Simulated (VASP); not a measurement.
# NbTe2 (P6/mmm) in VASP: a series of runs, part 2 of 2

VASP 6.6.1.

### 5 Single point, PBEsol

This run uses another cell than the first one, of 23.33 Å³/atom.

The input, INCAR:

```
SYSTEM = NbTe2
  PREC = Accurate
  ENCUT = 520
  EDIFF = 1E-7
  ISMEAR = 0
  SIGMA = 0.05
  LREAL = .FALSE.
  LASPH = .TRUE.
  NELM = 80
  ALGO = Normal
  ISIF = 2
  LWAVE = .FALSE.
  LCHARG = .FALSE.
  GGA = PS
  NBANDS = 20
```

The input, KPOINTS:

```
regular mesh
0
G
  6 6 5
  0 0 0
```

The input, POSCAR:

```
NbTe2
1.0
    5.1680019055      0.0000000000      0.0000000000
   -2.5840009527      4.4756209369      0.0000000000
    0.0000000000      0.0000000000      3.0261133589
Nb Te
1 2
Direct
    0.0000000000      0.0000000000      0.0000000000
    0.3333333333      0.6666666667      0.5000000000
    0.6666666667      0.3333333333      0.5000000000
```

Potentials or basis: VASP PAW PBE potentials, release 64 (Nb_sv, Te).

The run is started by

```sh
$ cat potpaw_PBE.64/Nb_sv/POTCAR potpaw_PBE.64/Te/POTCAR > POTCAR
$ mpirun -np 1 vasp_std > vasp.out
```

OUTCAR:

```text
SYSTEM = NbTe2
   PREC = Accurate
   ENCUT = 520
   EDIFF = 1E-7
   ISMEAR = 0
   LREAL = .FALSE.
   LASPH = .TRUE.
   NELM = 80
   ISIF = 2
   GGA = PS

 ion  position               nearest neighbor table
   1  0.000  0.000  0.000-   2 3.35   3 3.35   2 3.35   3 3.35   2 3.35   2 3.35   3 3.35   3 3.35
                             3 3.35   3 3.35   2 3.35   2 3.35
   2  0.333  0.667  0.500-   3 2.98   3 2.98   3 2.98   1 3.35   1 3.35   1 3.35   1 3.35   1 3.35
                             1 3.35
   3  0.667  0.333  0.500-   2 2.98   2 2.98   2 2.98   1 3.35   1 3.35   1 3.35   1 3.35   1 3.35
                             1 3.35

  LATTYP: Found a hexagonal cell.
 ALAT       =     5.1680019055
 C/A-ratio  =     0.5855480347

  Lattice vectors:

 A1 = (   5.1680019055,   0.0000000000,   0.0000000000)
 A2 = (  -2.5840009527,   4.4756209369,   0.0000000000)
 A3 = (   0.0000000000,   0.0000000000,   3.0261133589)

Analysis of symmetry for initial positions (statically):
=====================================================================
 Subroutine PRICEL returns:
 Original cell was already a primitive cell.

 Routine SETGRP: Setting up the symmetry group for a
 hexagonal supercell.

 Subroutine GETGRP returns: Found 24 space group operations
 (whereof 24 operations were pure point group operations)
 out of a pool of 24 trial point group operations.

The static configuration has the point symmetry D_6h.

Analysis of symmetry for dynamics (positions and initial velocities):
=====================================================================
 Subroutine PRICEL returns:
 Original cell was already a primitive cell.

 Routine SETGRP: Setting up the symmetry group for a
 hexagonal supercell.

 Subroutine GETGRP returns: Found 24 space group operations
 (whereof 24 operations were pure point group operations)
 out of a pool of 24 trial point group operations.

The dynamic configuration has the point symmetry D_6h.

 Subroutine INISYM returns: Found 24 space group operations
 (whereof 24 operations are pure point group operations),
 and found     1 'primitive' translations

----------------------------------------------------------------------------------------

                                     Primitive cell

  volume of cell :      69.9941

  direct lattice vectors                    reciprocal lattice vectors
     5.168001905  0.000000000  0.000000000     0.193498381  0.111716342  0.000000000
    -2.584000953  4.475620937  0.000000000     0.000000000  0.223432684  0.000000000
     0.000000000  0.000000000  3.026113359     0.000000000  0.000000000  0.330456887

  length of vectors
     5.168001905  5.168001905  3.026113359     0.223432684  0.223432684  0.330456887

  position of ions in fractional coordinates (direct lattice)
     0.000000000  0.000000000  0.000000000
     0.333333333  0.666666667  0.500000000
     0.666666667  0.333333333  0.500000000

  ion indices of the primitive-cell ions
   primitive index   ion index
                 1           1
                 2           2
                 3           3

----------------------------------------------------------------------------------------

 KPOINTS: regular mesh

Automatic generation of k-mesh.
 Grid dimensions read from file:
 generate k-points for:    6    6    5

 Generating k-lattice:

  Cartesian coordinates                     Fractional coordinates (reciprocal lattice)
     0.032249730  0.018619390  0.000000000     0.166666667 -0.000000000  0.000000000
     0.000000000  0.037238781  0.000000000     0.000000000  0.166666667  0.000000000
     0.000000000  0.000000000  0.066091377     0.000000000  0.000000000  0.200000000

  Length of vectors
     0.037238781  0.037238781  0.066091377

  Shift w.r.t. Gamma in fractional coordinates (k-lattice)
     0.000000000  0.000000000  0.000000000

 Subroutine IBZKPT returns following result:
 ===========================================

 Found     21 irreducible k-points:

 Following reciprocal coordinates:
            Coordinates               Weight
  0.000000  0.000000  0.000000      1.000000
  0.166667  0.000000  0.000000      6.000000
  0.333333  0.000000  0.000000      6.000000
  0.500000  0.000000  0.000000      3.000000
  0.166667  0.166667  0.000000      6.000000
  0.333333  0.166667  0.000000     12.000000
[... 13 lines left out ...]
  0.333333  0.166667  0.400000     24.000000
  0.333333  0.333333  0.400000      4.000000
   k-points           NKPTS =     21   k-points in BZ     NKDIM =     21   number of bands    NBANDS=     20
   number of dos      NEDOS =    301   number of ions     NIONS =      3
   total plane-waves  NPLWV =  38400
   dimension x,y,z NGX =    40 NGY =   40 NGZ =   24
   dimension x,y,z NGXF=    80 NGYF=   80 NGZF=   48
   ions per type =               1   2
   NGX,Y,Z   is equivalent  to a cutoff of  12.87, 12.87, 13.18 a.u.
   NGXF,Y,Z  is equivalent  to a cutoff of  25.73, 25.73, 26.37 a.u.
 SYSTEM =  NbTe2
   PREC   = accura    normal or accurate (medium, high low for compatibility)
   ISTART =      0    job   : 0-new  1-cont  2-samecut
   ICHARG =      2    charge: 1-file 2-atom 10-const
   ISPIN  =      1    spin polarized calculation?
   LNONCOLLINEAR =      F non collinear calculations
   LSORBIT =      F    spin-orbit coupling
   LASPH  =      T    aspherical Exc in radial PAW
   ENCUT  =  520.0 eV  38.22 Ry    6.18 a.u.   9.61  9.61  5.63*2*pi/ulx,y,z
   NELM   =     80;   NELMIN=  2; NELMDL= -5     # of ELM steps
   EDIFF  = 0.1E-06   stopping-criterion for ELM
   LREAL  =      F    real-space projection
   EDIFFG = 0.1E-05   stopping-criterion for IOM
   NSW    =      0    number of steps for IOM
   IBRION =     -1    ionic relax: 0-MD 1-quasi-New 2-CG
   NFREE  =      0    steps in history (QN), initial steepest desc. (CG)
   ISIF   =      2    stress and relaxation
   ISYM   =      2    0-nonsym 1-usesym 2-fastsym
   POTIM  = 0.5000    time-step for ionic-motion
   TEBEG  =    0.0;   TEEND  =   0.0 temperature during run
   PSTRESS=    0.0 pullay stress
   NELECT =      25.0000    total number of electrons
   NUPDOWN=      -1.0000    fix difference up-down
   EMIN   =  10.00;   EMAX   =-10.00  energy-range for DOS
   EFERMI =   0.00;   METHOD = LEGACY
   ISMEAR =     0;   SIGMA  =   0.05  broadening in eV -4-tet -1-fermi 0-gaus
   EFERMI_NEDOS =   21; number of points for ismear=-14 and -15
   IALGO  =     38    algorithm
   IMIX   =      4    mixing-type and parameters
     AMIX     =   0.40;   BMIX     =  1.00
     AMIX_MAG =   1.60;   BMIX_MAG =  1.00
  volume/ion in A,a.u.               =      23.33       157.45
  Fermi-wavevector in a.u.,A,eV,Ry     =   1.161541  2.194994 18.356666  1.349177
  Thomas-Fermi vector in A             =   2.298112
   LORBIT       =      0    0 simple, 1 ext, 2 COOP (PROOUT), +10 PAW based schemes
   GGA     = PS    functional components
   LHFCALC =     F    Hartree Fock is set to
   AEXX    =    0.0000 exact exchange contribution
   IVDW    =     0    specifies the selected vdW correction
   LEPSILON=     F    determine dielectric tensor
   LRPA    =     F    only Hartree local field effects (RPA)
 non-spin polarized calculation
 Gauss-broadening in eV      SIGMA  =   0.05
  energy-cutoff  :      520.00
  volume of cell :       69.99
 maximum number of plane-waves:      1907
 NGX is ok and might be reduce to    40
   NGX = 19   NGY = 19   NGZ = 11

 number of electron      25.0000002 magnetization

 Free energy of the ion-electron system (eV)
  ---------------------------------------------------
  ext. energy  EPLUGINS =         0.00000000
  ---------------------------------------------------
  free energy    TOTEN  =       -15.94565114 eV

  energy without entropy =      -15.94429358  energy(sigma->0) =      -15.94497236

 E-fermi :  10.3666     XC(G=0): -11.1440

 val. band max:       10.3594701744   @ k =   0.5000   0.0000   0.4000
 cond. band min:      10.4056804197   @ k =   0.5000   0.0000   0.0000
 fundamental gap:      0.0462102453
 Fermi energy:        10.3665643020

 k-point     1 :       0.0000    0.0000    0.0000
  band No.  band energies     occupation
      1     -45.1835      2.00000
      2     -21.3384      2.00000
      3     -21.3384      2.00000
      4     -20.7517      2.00000
      5      -4.7013      2.00000
      6      -0.6393      2.00000
[... 12 lines left out ...]
     19      16.9507      0.00000
[... 444 lines left out ...]
      4     -21.2344      2.00000
      5      -1.2114      2.00000
      6      -1.2114      2.00000
[... 12 lines left out ...]
     19      14.8190      0.00000
     20      15.7472      0.00000

------------------------ aborting loop because EDIFF is reached ----------------------------------------

  FORCE on cell =-STRESS in cart. coord.  units (eV):
  Direction    XX          YY          ZZ          XY          YZ          ZX
  --------------------------------------------------------------------------------------
  -------------------------------------------------------------------------------------
  Total        0.0397109      0.0397109      0.0464674      0.0000000      0.0000000      0.0000000
  in kB        0.9089911      0.9089911      1.0636479      0.0000000      0.0000000      0.0000000
  external PRESSURE =       0.9605434 kB  Pullay stress =       0.0000000 kB

 VOLUME and BASIS-vectors are now :
 -----------------------------------------------------------------------------
  energy-cutoff  :      520.00
  volume of cell :       69.99
      direct lattice vectors                 reciprocal lattice vectors
     5.168001905  0.000000000  0.000000000     0.193498381  0.111716342  0.000000000
    -2.584000953  4.475620937  0.000000000     0.000000000  0.223432684  0.000000000
     0.000000000  0.000000000  3.026113359     0.000000000  0.000000000  0.330456887

 POSITION                                       TOTAL-FORCE (eV/Angst)
 -----------------------------------------------------------------------------------
      0.00000      0.00000      0.00000         0.000000      0.000000      0.000000
     -0.00000      2.98375      1.51306         0.000000      0.000000      0.000000
      2.58400      1.49187      1.51306        -0.000000      0.000000      0.000000
 -----------------------------------------------------------------------------------
    total drift:                                0.000000     -0.000000      0.000000

  FREE ENERGIE OF THE ION-ELECTRON SYSTEM (eV)
  ---------------------------------------------------
  free  energy   TOTEN  =       -15.9456511367 eV

  energy  without entropy=      -15.9442935816  energy(sigma->0) =      -15.94497236
```

Run time: 49 s. Hardware: 1 thread of Intel Xeon 8259CL, shared host; peak memory 0.2 GiB.

Results:

```
Free energy            : -15.9457 eV
Pressure               : 0.1 GPa
Band gap on the k mesh : zero (an odd number of electrons rules out a gap without spin polarisation)
```

Caveat: the k points lie up to 0.42 Å⁻¹ apart, too coarse for converged energies and pressures of a metal; the PAW data sets were made with another functional, which shifts forces and pressure a little; spin-orbit coupling is left out, which moves the levels of the heavy elements.

### 6 Overview

```csv
cell,gap on the mesh (eV),pressure (GPa)
"a = 4.706, b = 4.706, c = 2.777 Å, angles 90.0, 90.0, 120.0°, 3 atoms",none,45.6
"a = 4.815, b = 4.815, c = 2.832 Å, angles 90.0, 90.0, 120.0°, 3 atoms",none,30.3
"a = 4.951, b = 4.951, c = 2.913 Å, angles 90.0, 90.0, 120.0°, 3 atoms",none,15.2
"a = 5.168, b = 5.168, c = 3.026 Å, angles 90.0, 90.0, 120.0°, 3 atoms",none,0.1
```

Alike in all rows: task single point; level PBEsol; potentials or basis VASP PAW PBE potentials, release 64 (Nb_sv, Te); no spin polarisation; k mesh 6 × 6 × 5; cutoff (eV) 520; smearing gaussian 0.05 eV.

Caveats: all runs use coarse meshes; the PAW data sets were made with another functional, which shifts forces and pressure a little; spin-orbit coupling is left out, which moves the levels of the heavy elements.

Total energies depend on the potentials used, so only differences within one code and one set of settings carry meaning.
